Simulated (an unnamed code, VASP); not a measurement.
## Zr4F in VASP and in the unnamed code

```
Zr F
1.0
    -2.66689    2.66689    2.66689
     2.66689   -2.66689    2.66689
     2.66689    2.66689   -2.66689
Zr F
4 1
Direct
  0.00000 0.00000 0.50000
  0.50000 0.00000 0.00000
  0.50000 0.50000 0.50000
  0.00000 0.50000 0.00000
  0.00000 0.00000 0.00000
```

Change from the starting cell: species swapped into the NiHg4 type (Im-3m, No. 229).

Alike in both runs: task relaxation of cell and atoms; functional PBE; k mesh 4 × 4 × 4; occupations gaussian, width 0.1 eV; no spin polarisation.

|  | VASP | unnamed code |
| --- | --- | --- |
| version | VASP 6.6.1 | unnamed code |
| potentials or method | VASP PAW PBE potentials, release 64 (Zr_sv, F) | scalar-relativistic, plane waves, PAW |
| plane-wave cutoff (eV) | 600 | 420 |
| valence electrons in the cell | 55 | 55 |

|  | VASP | unnamed code | unnamed code less VASP |
| --- | --- | --- | --- |
| gap on the k mesh at the Fermi level, each at its own relaxed structure (eV) | none | none | - |
| relaxed volume (Å³/atom) | 21.24 | 21.18 | -0.055 |
| relaxed cell length with the largest relative difference (Å) | 5.167 | 5.163 | -0.0045 |
| energy change over the relaxation (meV/atom) | -696 | -692 | +4.0 |

A gap of «none» marks a metal or a gap that the smearing closes.

Caveats: the k mesh is coarse (spacing up to 0.42 Å⁻¹), so the values aren't converged; the volume moved by over 15 % (VASP); an odd number of electrons without spin polarisation forces a metal; a magnetic or distorted state may lie lower.

Cost of the runs:

- unnamed code: 47 s of wall time on 1 thread of an Intel Xeon at 2.5 GHz (Skylake/Cascade Lake), started by `dft run input.yaml --threads 1 --pin off --max-ram 2560MiB --backend cpu --events-out ev --progress --plain --runs-dir out`.

Each run was timed once on a host shared with other jobs, which can slow it. The unnamed code's time covers its whole relaxation, of 8 steps. The unnamed code was a development build.
